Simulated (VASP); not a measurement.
Here is the system:

```yaml
crystal:
  lattice:
    - [0.00000, 3.31515, 3.31515]
    - [3.28233, 0.03282, 3.28233]
    - [3.28233, 3.28233, 0.03282]
  atoms:
    - { symbol: Sn, position: [0.00000, 0.00000, 0.00000] }
    - { symbol: Sn, position: [0.25000, 0.25000, 0.25000] }
```

All values below come from r2SCAN meta-GGA, VASP's PBE PAW potentials (set 64) (plane waves; VASP). Settings: 480 eV cut-off, 10×10×10 Γ-centred mesh, first-order Methfessel-Paxton smearing of 0.10 eV, potentials Sn_d.

### Question
Give the force on each atom (eV/Å).

### Answer

```tsv
atom	Fx	Fy	Fz
Sn1	0.163	0.000	0.000
Sn2	-0.163	0.000	0.000
```

### Question
Give the stress tensor in GPa (positive for a compressed cell).

### Answer

```
 0.05   0.00   0.00
 0.00   0.06  -1.01
 0.00  -1.01   0.06
```
The pressure is its mean diagonal, 0.06 GPa.

The compound is Sn in the diamond structure, grey tin, stable below 13 °C. This cell was strained or had an atom moved on purpose.
